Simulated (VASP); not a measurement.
# CaHf: structure and properties in VASP

What structure does CaHf take at this level, and what are its properties? The steps: relaxing cell and atoms (RPBE), second relaxation, single point with fields (RPBE), bands along the symmetry lines (RPBE), total and projected DOS (RPBE), volume scan with RPBE, fit for RPBE, bands along the symmetry lines (RPBE + SOC) and band structure (RPBE), changed input. The cell is invented: it takes the structure of COD entry 1522699, ZrHg (space group 123 there), with all of its atoms replaced by other elements, volume scaled by an estimate. It may not be a known or stable phase.

Calculated with VASP 6.6.1; RPBE; plane waves and PAW (Hf_pv, Ca_sv), in the first sound run; inputs show where later runs differ.

Most raw output is cut from this account.

## (1) The structure

Before any relaxation, the start is as follows. It takes space group P4/mmm (No. 123, tetragonal). The conventional cell has a = 3.479 Å, b = 3.479 Å, c = 4.610 Å, α = 90.00°, β = 90.00°, γ = 90.00°. Hf has 8 Ca at 3.37 Å and 4 Hf at 3.48 Å nearest. Ca has 8 Hf at 3.37 Å and 4 Ca at 3.48 Å nearest. It derives from ZrHg. it takes the structure of COD entry 1522699, ZrHg (space group 123 there), with all of its atoms replaced by other elements, volume scaled by an estimate. Farther neighbours are not listed.

As a file:

```cif
data_structure
_symmetry_space_group_name_H-M 'P4/mmm'
_symmetry_Int_Tables_number 123
_cell_length_a 3.4793
_cell_length_b 3.4793
_cell_length_c 4.6103
_cell_angle_alpha 90.000
_cell_angle_beta 90.000
_cell_angle_gamma 90.000
_cell_volume 55.81
loop_
_atom_site_label
_atom_site_type_symbol
_atom_site_symmetry_multiplicity
_atom_site_Wyckoff_symbol
_atom_site_fract_x
_atom_site_fract_y
_atom_site_fract_z
_atom_site_occupancy
Hf1 Hf 1 d 0.50000 0.50000 0.50000 1
Ca1 Ca 1 a 0.00000 0.00000 0.00000 1
```

## (2) Relaxing cell and atoms (RPBE)

The start need not lie at this functional's minimum. ISIF = 3 frees volume, shape and positions, and EDIFFG sets the threshold on forces and stress at which the search stops. RPBE by itself binds more weakly than PBE and expands cells.

The input, INCAR:

```
SYSTEM = CaHf
PREC = Accurate
ENCUT = 400
EDIFF = 1E-06
NELM = 100
ISMEAR = 1
SIGMA = 0.2
LREAL = .FALSE.
ALGO = Normal
GGA = RP
LORBIT = 11
LWAVE = .FALSE.
LCHARG = .FALSE.
IBRION = 2
NSW = 60
ISIF = 3
EDIFFG = -0.01
```

The input, POSCAR:

```
CaHf
1.0
    3.4793020000      0.0000000000      0.0000000000
    0.0000000000      3.4793020000      0.0000000000
    0.0000000000      0.0000000000      4.6103240000
Hf Ca
1 1
Direct
    0.5000000000      0.5000000000      0.5000000000
    0.0000000000      0.0000000000      0.0000000000
```

The input, KPOINTS:

```
Automatic mesh
0
Gamma
8 8 6
0 0 0
```

PAW data sets: Hf_pv and Ca_sv (PBE family, release 64).

The run is started by

```sh
$ mpirun -np 1 vasp_std
```

Wall time 3 min (1 MPI rank of AMD EPYC 7R43, shared host); peak memory 0.15 GiB.

The k-mesh is coarse for a metal. Harder data sets than Hf_pv exist (the GW ones), and pressures, volumes and forces can shift noticeably with them. The PAW data sets were made with PBE, which is usual practice but a small mismatch for other functionals. The run keeps the 16 symmetry operations of its start, so it cannot find a distortion of lower symmetry.

The steps of the relaxation:

| step | energy less that of the first step (eV) | largest force (eV/Å) | pressure (GPa) | volume (Å³) |
| --- | --- | --- | --- | --- |
| 1 | 0.0000 | 0.0000 | 1.79 | 55.81 |
| 2 | -0.0652 | 0.0000 | -0.18 | 58.33 |
| 3 | -0.0943 | 0.0000 | -2.51 | 61.90 |
| 4 | -0.1323 | 0.0000 | -2.28 | 61.32 |
| 5 | -0.1506 | 0.0000 | -2.02 | 60.72 |
| 6 | -0.1539 | 0.0000 | -1.84 | 60.39 |
| 7 | -0.1692 | 0.0000 | -0.48 | 58.39 |
| 8 | -0.1702 | 0.0000 | -0.02 | 57.76 |

| cell as run | before | after | change |
| --- | --- | --- | --- |
| a (Å) | 3.479 | 3.295 | -5.3 % |
| b (Å) | 3.479 | 3.295 | -5.3 % |
| c (Å) | 4.610 | 5.320 | +15.4 % |
| volume (Å³/atom) | 27.91 | 28.88 | +3.5 % |

The relaxed structure:

```xyz
2
Lattice="3.2953 0.0000 0.0000 0.0000 3.2953 0.0000 0.0000 0.0000 5.3195" Properties=species:S:1:pos:R:3 pbc="T T T"
Hf    1.6476    1.6476    2.6598
Ca    0.0000    0.0000    0.0000
```

This step gave:

| Quantity | Value |
| --- | --- |
| electrons | 20 |
| bands | 14 |
| irreducible k-points | 60 |
| symmetry operations | 16 |
| free energy (TOTEN) | -10.05 eV |
| energy at zero smearing | -10.05 eV |
| Fermi energy | 3.383 eV |
| pressure | -0.02206 GPa |
| metallic | yes |
| SCF cycles over all ionic steps | 72 |

It ends with forces that vanish by symmetry and a pressure of -0.02 GPa.

## (3) Second relaxation

The basis stayed that of the start cell while the cell moved. A rerun from the cell reached resets it; the error of the finite cutoff stays. The mesh changes with the cell too.

INCAR is that of step 2.

The input, POSCAR:

```
CaHf
1.0
    3.2952715101      0.0000000000      0.0000000000
    0.0000000000      3.2952715101      0.0000000000
    0.0000000000      0.0000000000      5.3195293823
Hf Ca
1 1
Direct
    0.5000000000      0.5000000000      0.5000000000
    0.0000000000      0.0000000000      0.0000000000
```

The input, KPOINTS:

```
Automatic mesh
0
Gamma
8 8 5
0 0 0
```

The run is started by

```sh
$ mpirun -np 1 vasp_std
```

Run time: 97 s. Hardware: 1 MPI rank; peak memory 0.14 GiB.

The steps of the relaxation:

| step | energy less that of the first step (eV) | largest force (eV/Å) | pressure (GPa) | volume (Å³) |
| --- | --- | --- | --- | --- |
| 1 | 0.0000 | 0.0000 | -0.05 | 57.76 |
| 2 | 0.0000 | 0.0000 | 0.01 | 57.69 |
| 3 | 0.0000 | 0.0000 | 0.02 | 57.65 |
| 4 | 0.0000 | 0.0000 | 0.09 | 57.58 |
| 5 | 0.0000 | 0.0000 | 0.07 | 57.64 |
| 6 | 0.0000 | 0.0000 | 0.06 | 57.65 |
| 7 | 0.0000 | 0.0000 | -0.01 | 57.76 |

| conventional cell, symmetrised | before | after | change |
| --- | --- | --- | --- |
| a (Å) | 3.295 | 3.293 | -0.1 % |
| b (Å) | 3.295 | 3.293 | -0.1 % |
| c (Å) | 5.320 | 5.326 | +0.1 % |
| volume (Å³/atom) | 28.88 | 28.88 | -0.0 % |

The relaxed structure:

```cif
data_structure
_symmetry_space_group_name_H-M 'P 1'
_symmetry_Int_Tables_number 1
_cell_length_a 3.2929
_cell_length_b 3.2929
_cell_length_c 5.3265
_cell_angle_alpha 90.000
_cell_angle_beta 90.000
_cell_angle_gamma 90.000
_cell_volume 57.76
loop_
_atom_site_label
_atom_site_type_symbol
_atom_site_fract_x
_atom_site_fract_y
_atom_site_fract_z
_atom_site_occupancy
Hf1 Hf 0.50000 0.50000 0.50000 1
Ca2 Ca 0.00000 0.00000 0.00000 1
```

Numbers from this step:

```yaml
irreducible_k_points: 45
fermi_energy: 3.372 eV
pressure: -0.01293 GPa
scf_cycles_over_all_ionic_steps: 45
```

It ends with forces that vanish by symmetry and a pressure of -0.01 GPa. The volume moved by only 0.01 %, so the volume is settled.

## (4) Single point with fields (RPBE)

A single point on the relaxed cell gives a clean self-consistent state, with density, ELF and potential written out.

INCAR: that of step 3 with these lines changed.

```diff
@@ -12,6 +12,5 @@
 LWAVE = .FALSE.
-LCHARG = .FALSE.
-IBRION = 2
-NSW = 60
-ISIF = 3
-EDIFFG = -0.01
+LCHARG = .TRUE.
+ISIF = 2
+LELF = .TRUE.
+LVHAR = .TRUE.
```

The input, POSCAR:

```
CaHf
1.0
    3.2929099165      0.0000000000      0.0000000000
    0.0000000000      3.2929099165      0.0000000000
    0.0000000000      0.0000000000      5.3264748179
Hf Ca
1 1
Direct
    0.5000000000      0.5000000000      0.5000000000
    0.0000000000      0.0000000000      0.0000000000
```

KPOINTS is that of step 3.

The run is started by

```sh
$ mpirun -np 1 vasp_std
```

Wall time 38 s (1 MPI rank); peak memory 0.13 GiB.

This step gave:

| Quantity | Value |
| --- | --- |
| SCF cycles | 13 |
| pressure | -0.04453 GPa |

Valence electrons inside each PAW sphere by angular momentum. Sphere charges, by row:

| atom | s (e) | p (e) | d (e) | tot (e) |
| --- | --- | --- | --- | --- |
| Hf1 | 0.396 | 6.203 | 1.398 | 7.997 |
| Ca2 | 2.087 | 5.846 | 0.268 | 8.2 |

Valence density in the ac plane at fractional y = 0.000, with atoms of Ca within 0.2 Å of it. It is the smooth field of the valence electrons, not physical close to the nuclei.

Ten steps, logarithmic in the rise over the least value, from '0' (0.1 e/Å³) to '9' (7.2 e/Å³):
```
99875310000135789
98875210000125788
77653200000023567
65532100000012355
33221000000001223
11100000000000011
00000000110000000
00000011111100000
00000111111110000
00001111111111000
00011111111111100
00011111111111100
00011111111111100
00011111111111100
00011111111111100
00011111111111100
00001111111111000
00000111111110000
00000011111100000
00000000110000000
11100000000000011
33221000000001223
65532100000012355
77653200000023567
98875210000125788
99875310000135789
99986310000136899
```
Columns run along a (3.3 Å), rows up along c (5.3 Å). Atoms in or near the plane, at fractional coordinates: Ca at (0.00, 0.00).

Electrostatic potential energy in the ac plane at fractional y = 0.000, with atoms of Ca within 0.2 Å of it. With pseudopotentials it is smooth inside the atoms' cores, unlike the true potential.

Values in eV, 22 rows by 14 columns, each cell a mean:
```
-30 -30 -26 -19 -11  -4  -2  -1  -2  -5 -12 -20 -27 -30
-28 -26 -21 -15  -8  -3  -1  -1  -1  -4  -9 -16 -22 -27
-20 -18 -15 -10  -5  -2   0   0   0  -2  -5 -10 -15 -19
-12 -10  -8  -4  -2   0   1   1   1   0  -2  -5  -8 -11
 -4  -3  -2  -1   0   1   2   2   2   1   0  -1  -2  -3
  0   0   1   1   2   2   2   2   2   2   2   1   1   0
  2   2   2   2   2   2   2   2   2   2   2   2   2   2
  3   3   3   3   2   2   1   1   1   2   2   3   3   3
  4   4   3   3   2   1   1   0   1   1   2   3   3   4
  4   4   3   3   1   0   0   0   0   1   2   3   4   4
  4   4   3   2   1   0   0  -1   0   1   2   3   4   4
  4   4   3   3   1   0   0   0   0   1   2   3   4   4
  4   4   3   3   2   1   0   0   0   1   2   3   3   4
  4   3   3   3   2   2   1   1   1   2   2   3   3   3
  2   2   2   2   2   2   2   2   2   2   2   2   2   2
  1   1   1   1   2   2   2   2   2   2   2   1   1   1
 -3  -2  -1   0   1   1   2   2   2   1   0  -1  -2  -2
-10  -8  -6  -3  -1   0   1   1   1   0  -2  -4  -6  -9
-19 -17 -14  -9  -4  -1   0   0   0  -2  -5  -9 -14 -18
-27 -25 -20 -14  -7  -3  -1   0  -1  -4  -9 -15 -21 -25
-30 -29 -25 -18 -10  -4  -2  -1  -2  -5 -12 -19 -26 -30
-30 -30 -27 -20 -12  -5  -2  -2  -3  -6 -13 -21 -28 -30
```
Columns run along a (3.3 Å; values clipped at the 3rd and 97th percentile), rows up along c (5.3 Å). Atoms in or near the plane, at fractional coordinates: Ca at (0.00, 0.00).

ELF in the ac plane at fractional y = 0.000, with atoms of Ca within 0.2 Å of it. It is the smooth field of the valence electrons, not physical close to the nuclei.

Values, 22 rows by 14 columns, each cell a mean:
```
0.64 0.67 0.71 0.67 0.37 0.08 0.06 0.08 0.06 0.11 0.44 0.68 0.71 0.66
0.69 0.70 0.69 0.56 0.24 0.07 0.10 0.13 0.09 0.08 0.30 0.59 0.70 0.70
0.68 0.65 0.55 0.33 0.11 0.09 0.19 0.25 0.17 0.08 0.14 0.37 0.57 0.66
0.42 0.36 0.24 0.11 0.09 0.19 0.35 0.43 0.33 0.15 0.08 0.13 0.26 0.38
0.10 0.09 0.08 0.10 0.20 0.39 0.54 0.59 0.52 0.34 0.18 0.10 0.08 0.09
0.12 0.14 0.18 0.27 0.40 0.55 0.62 0.65 0.62 0.52 0.38 0.25 0.17 0.13
0.32 0.34 0.38 0.44 0.52 0.59 0.62 0.63 0.62 0.58 0.51 0.43 0.38 0.34
0.52 0.52 0.52 0.52 0.53 0.55 0.57 0.58 0.57 0.55 0.53 0.52 0.52 0.52
0.61 0.59 0.56 0.52 0.49 0.48 0.49 0.49 0.49 0.48 0.50 0.53 0.57 0.60
0.64 0.61 0.56 0.49 0.44 0.41 0.40 0.40 0.40 0.42 0.45 0.50 0.57 0.62
0.64 0.62 0.56 0.48 0.42 0.38 0.37 0.37 0.37 0.39 0.43 0.49 0.57 0.62
0.64 0.61 0.56 0.49 0.43 0.40 0.39 0.39 0.40 0.41 0.44 0.50 0.57 0.62
0.62 0.60 0.56 0.51 0.48 0.46 0.46 0.46 0.46 0.47 0.48 0.52 0.57 0.61
0.55 0.54 0.54 0.53 0.53 0.54 0.56 0.56 0.56 0.54 0.53 0.53 0.54 0.54
0.36 0.38 0.41 0.47 0.53 0.59 0.62 0.63 0.62 0.58 0.52 0.46 0.41 0.37
0.15 0.17 0.21 0.30 0.43 0.56 0.63 0.65 0.62 0.53 0.40 0.28 0.20 0.16
0.08 0.07 0.08 0.13 0.24 0.43 0.56 0.61 0.55 0.38 0.21 0.12 0.08 0.08
0.34 0.28 0.17 0.09 0.10 0.23 0.40 0.47 0.38 0.19 0.09 0.10 0.19 0.29
0.67 0.64 0.51 0.28 0.10 0.10 0.21 0.28 0.19 0.08 0.12 0.32 0.54 0.65
0.70 0.70 0.68 0.53 0.21 0.07 0.11 0.15 0.10 0.08 0.27 0.57 0.69 0.70
0.65 0.68 0.71 0.66 0.35 0.07 0.07 0.08 0.06 0.11 0.42 0.67 0.71 0.67
0.62 0.65 0.70 0.69 0.42 0.09 0.05 0.06 0.05 0.13 0.49 0.69 0.70 0.64
```
Columns run along a (3.3 Å), rows up along c (5.3 Å). Atoms in or near the plane, at fractional coordinates: Ca at (0.00, 0.00).

In this run the pressure is -0.04 GPa, small enough to go on.

## (5) Bands along the symmetry lines (RPBE)

The mesh alone shows little of the dispersion and can miss band extrema, so KPOINTS_OPT adds a path through the symmetry points after the self-consistent cycle.

INCAR: that of step 4 with these lines changed.

```diff
@@ -12,5 +12,2 @@
 LWAVE = .FALSE.
-LCHARG = .TRUE.
-ISIF = 2
-LELF = .TRUE.
-LVHAR = .TRUE.
+LCHARG = .FALSE.
```

POSCAR is that of step 4.

KPOINTS is that of step 4.

The input, KPOINTS_OPT:

```
Line mode
16
Line-mode
Reciprocal
  0.00000000   0.00000000   0.00000000 GAMMA
  0.00000000   0.50000000   0.00000000 X

  0.00000000   0.50000000   0.00000000 X
  0.50000000   0.50000000   0.00000000 M

  0.50000000   0.50000000   0.00000000 M
  0.00000000   0.00000000   0.00000000 GAMMA

  0.00000000   0.00000000   0.00000000 GAMMA
  0.00000000   0.00000000   0.50000000 Z

  0.00000000   0.00000000   0.50000000 Z
  0.00000000   0.50000000   0.50000000 R

  0.00000000   0.50000000   0.50000000 R
  0.50000000   0.50000000   0.50000000 A

  0.50000000   0.50000000   0.50000000 A
  0.00000000   0.00000000   0.50000000 Z

  0.00000000   0.50000000   0.00000000 X
  0.00000000   0.50000000   0.50000000 R

  0.50000000   0.50000000   0.00000000 M
  0.50000000   0.50000000   0.50000000 A
```

The run is started by

```sh
$ mpirun -np 1 vasp_std
```

Elapsed: 81 s, on 1 MPI rank; peak memory 0.14 GiB.

Spin-orbit coupling is off here; with elements this heavy it splits and shifts levels by tenths of an eV or more.

Electronic bands along the path, in eV, zero at the Fermi level; # counts the bands kept:

| point | #1 | #2 | #3 | #4 | #5 |
| --- | --- | --- | --- | --- | --- |
| Γ | -5.50 | -1.78 | -0.72 | 0.83 | 2.22 |
| 0.53 of the way | -4.26 | -0.85 | -0.22 | 0.02 | 1.46 |
| X | -2.43 | -1.07 | -0.49 | 0.11 | 0.83 |
| 0.53 of the way | -1.55 | -1.30 | -0.52 | -0.03 | 0.88 |
| M | -1.71 | -1.32 | -0.57 | -0.57 | 2.52 |
| 0.53 of the way | -3.63 | -0.56 | -0.10 | 0.38 | 0.78 |
| Γ | -5.50 | -1.78 | -0.72 | 0.83 | 2.22 |
| 0.47 of the way | -5.17 | -2.14 | -0.64 | 0.57 | 2.02 |
| Z | -4.54 | -2.92 | -0.52 | 0.57 | 1.77 |
| 0.53 of the way | -3.48 | -2.18 | 0.02 | 0.60 | 0.74 |
| R | -2.48 | -1.69 | 0.27 | 0.49 | 0.71 |
| 0.47 of the way | -1.31 | -1.04 | -0.56 | 0.08 | 1.38 |
| A | -1.31 | -0.07 | 0.00 | 0.00 | 1.25 |
| 0.47 of the way | -2.34 | -1.48 | 0.47 | 0.62 | 0.70 |
| Z | -4.54 | -2.92 | -0.52 | 0.57 | 1.77 |
| jump to X | -2.43 | -1.07 | -0.49 | 0.11 | 0.83 |
| 0.47 of the way | -2.45 | -1.43 | -0.07 | 0.18 | 0.89 |
| R | -2.48 | -1.69 | 0.27 | 0.49 | 0.71 |
| jump to M | -1.71 | -1.32 | -0.57 | -0.57 | 2.52 |
| 0.53 of the way | -1.51 | -0.82 | -0.32 | -0.32 | 1.83 |
| A | -1.31 | -0.07 | 0.00 | 0.00 | 1.25 |

Of the projections kept (Hf, Ca), the largest for each band there; the rest of the weight can lie on other orbitals:

| point | #1 | #2 | #3 | #4 | #5 |
| --- | --- | --- | --- | --- | --- |
| Γ | Hf 0.83 | Hf 0.74 | Hf 0.93 | Hf 0.79 | Ca 0.86 |
| X | Hf 0.90 | Hf 0.65 | Hf 0.94 | Hf 0.96 | Ca 0.68 |
| M | Hf 0.90 | Hf 0.53 | Hf 0.76 | Hf 0.76 | Hf 0.83 |
| Γ | Hf 0.83 | Hf 0.74 | Hf 0.93 | Hf 0.79 | Ca 0.86 |
| Z | Hf 0.92 | Ca 0.54 | Hf 1.00 | Hf 0.98 | Ca 1.00 |
| R | Hf 0.83 | Hf 0.76 | Hf 0.90 | Hf 0.59 | Hf 0.90 |

There is no gap at this level.

## (6) Total and projected DOS (RPBE)

Here the states are counted by energy and projected on the atoms. The mesh is finer than in the run before.

INCAR: that of step 5 with these lines changed.

```diff
@@ -5,3 +5,3 @@
 NELM = 100
-ISMEAR = 1
+ISMEAR = -5
 SIGMA = 0.2
@@ -13 +13,2 @@
 LCHARG = .FALSE.
+NEDOS = 2001
```

POSCAR is that of step 5.

The input, KPOINTS:

```
Automatic mesh
0
Gamma
12 12 8
0 0 0
```

The run is started by

```sh
$ mpirun -np 1 vasp_std
```

It took 83 s on 1 MPI rank; peak memory 0.19 GiB.

The DOS at the Fermi level is high for the number of transition-metal atoms. It is one value on this mesh and may be a narrow spike; if it stands, a magnetic instability is possible, which a run without spin can't show. With tetrahedra the forces and stress of a metal are not exact derivatives of the energy.

Numbers from this step:

```
SCF cycles             : 14
irreducible k-points   : 140
Fermi energy           : 3.389 eV
pressure               : -0.06220 GPa
DOS at the Fermi level : 3.686 states/eV/cell
```

The density of states has structure finer than the step of the table below, so its rows give means over 0.5 eV, whole bins alone (the curve runs from -12.0 to 1.45 eV). Peaks (eV: height): total -0.50: 4.36, 0.12: 5.50, 0.85: 5.73; Hf d -0.50: 1.77, 0.12: 1.90, 0.85: 2.01; Ca d -0.50: 0.298, 0.12: 0.324, 0.85: 0.753; Hf p 0.12: 0.498, 0.85: 0.383.

States under -12.0 eV and over 1.4 eV are left out. Table of density of states by energy, zero at the Fermi level; means over each step; values in states/eV/cell:

| energy (eV) | total | Hf d | Ca d | Hf p |
| --- | --- | --- | --- | --- |
| -6.0 | 0 | 0 | 0 | 0 |
| -5.5 | 0.0346 | 8.0e-5 | 2.7e-5 | 2.0e-4 |
| -5.0 | 0.198 | 7.5e-4 | 1.9e-4 | 0.00284 |
| -4.5 | 0.350 | 0.00312 | 8.5e-4 | 0.00831 |
| -4.0 | 0.408 | 0.00580 | 0.00237 | 0.0149 |
| -3.5 | 0.460 | 0.0118 | 0.00506 | 0.0214 |
| -3.0 | 0.558 | 0.0258 | 0.0107 | 0.0285 |
| -2.5 | 0.913 | 0.0680 | 0.0258 | 0.0483 |
| -2.0 | 0.961 | 0.107 | 0.0323 | 0.0626 |
| -1.5 | 1.71 | 0.402 | 0.0687 | 0.0793 |
| -1.0 | 1.81 | 0.458 | 0.104 | 0.0986 |
| -0.5 | 2.67 | 1.02 | 0.167 | 0.121 |
| 0.0 | 4.05 | 1.43 | 0.245 | 0.336 |
| 0.5 | 2.13 | 0.770 | 0.151 | 0.142 |
| 1.0 | 2.65 | 0.910 | 0.365 | 0.179 |

The finer mesh and the other smearing move the Fermi level by +0.02 eV from the 8×8×5 run, a small shift, which tests the Fermi level alone. Of the states within 0.3 eV of the Fermi level, the largest shares in the PAW spheres are Hf d 35 %, Hf p 8 % and Ca d 6 %. The rest lies in smaller channels or between the spheres.

## (7) Volume scan with RPBE, volume scale 0.94

An equation of state needs energies on both sides of the minimum, all on one mesh and cutoff.

INCAR: that of step 6 with these lines changed.

```diff
@@ -5,3 +5,3 @@
 NELM = 100
-ISMEAR = -5
+ISMEAR = 1
 SIGMA = 0.2
@@ -13,2 +13,2 @@
 LCHARG = .FALSE.
-NEDOS = 2001
+ISIF = 2
```

The input, POSCAR:

```
CaHf
1.0
    3.2256888115      0.0000000000      0.0000000000
    0.0000000000      3.2256888115      0.0000000000
    0.0000000000      0.0000000000      5.2177407400
Hf Ca
1 1
Direct
    0.5000000000      0.5000000000      0.5000000000
    0.0000000000      0.0000000000      0.0000000000
```

The input, KPOINTS:

```
Automatic mesh
0
Gamma
8 8 5
0 0 0
```

The run is started by

```sh
$ mpirun -np 1 vasp_std
```

Run time: 27 s. Hardware: 1 MPI rank; peak memory 0.13 GiB.

The scan keeps the cell's shape and the fractional positions fixed.

Numbers from this step:

| Item | Value |
| --- | --- |
| SCF cycles | 13 |
| irreducible k-points | 45 |
| free energy (TOTEN) | -10.02 eV |
| energy at zero smearing | -10.02 eV |
| Fermi energy | 3.715 eV |
| pressure | 2.896 GPa |

The pressure here is 2.90 GPa.

## (8) Volume scan with RPBE, volume scale 0.96

INCAR is that of step 7.

The input, POSCAR:

```
CaHf
1.0
    3.2484056783      0.0000000000      0.0000000000
    0.0000000000      3.2484056783      0.0000000000
    0.0000000000      0.0000000000      5.2544866038
Hf Ca
1 1
Direct
    0.5000000000      0.5000000000      0.5000000000
    0.0000000000      0.0000000000      0.0000000000
```

KPOINTS is that of step 7.

The run is started by

```sh
$ mpirun -np 1 vasp_std
```

The job ended after 26 s (1 MPI rank; peak memory 0.13 GiB).

This step gave:

| Item | Value |
| --- | --- |
| free energy (TOTEN) | -10.04 eV |
| energy at zero smearing | -10.04 eV |
| Fermi energy | 3.596 eV |
| pressure | 1.831 GPa |

The pressure falls from 2.90 to 1.83 GPa.

The run ends at a pressure of 1.83 GPa.

## (9) Volume scan with RPBE, volume scale 0.98

INCAR is that of step 8.

The input, POSCAR:

```
CaHf
1.0
    3.2708091840      0.0000000000      0.0000000000
    0.0000000000      3.2708091840      0.0000000000
    0.0000000000      0.0000000000      5.2907255876
Hf Ca
1 1
Direct
    0.5000000000      0.5000000000      0.5000000000
    0.0000000000      0.0000000000      0.0000000000
```

KPOINTS is that of step 8.

The run is started by

```sh
$ mpirun -np 1 vasp_std
```

Elapsed: 29 s, on 1 MPI rank; peak memory 0.13 GiB.

The pressure falls from 1.83 to 0.85 GPa.

The run ends at a pressure of 0.85 GPa.

## (10) Volume scan with RPBE, volume scale 1

INCAR is that of step 9.

The input, POSCAR:

```
CaHf
1.0
    3.2929099165      0.0000000000      0.0000000000
    0.0000000000      3.2929099165      0.0000000000
    0.0000000000      0.0000000000      5.3264748179
Hf Ca
1 1
Direct
    0.5000000000      0.5000000000      0.5000000000
    0.0000000000      0.0000000000      0.0000000000
```

KPOINTS is that of step 9.

The run is started by

```sh
$ mpirun -np 1 vasp_std
```

Wall time 30 s (1 MPI rank); peak memory 0.13 GiB.

The pressure falls from 0.85 to -0.04 GPa.

The run ends at a pressure of -0.04 GPa.

[end of part 1 of 2]

[Lines on the potential files, build, host, timing and source positions are cut from VASP's logs without a mark.]

[Logs are printed without paths, hosts, clocks, repeated set-up lines and the standing remarks that a program may print on its own settings, such as how far it seeks lower states.]

[Hosts, paths, dates, database ids (printed as entryN), source tags and the programs' standing remarks are cut or masked in the printed files.]

[A measured line is paired with the nearest computed mode of its activity, which favours agreement.]

[In band tables of VASP the shares of atoms and orbitals are scaled to a sum of 1 inside the atoms' spheres.]
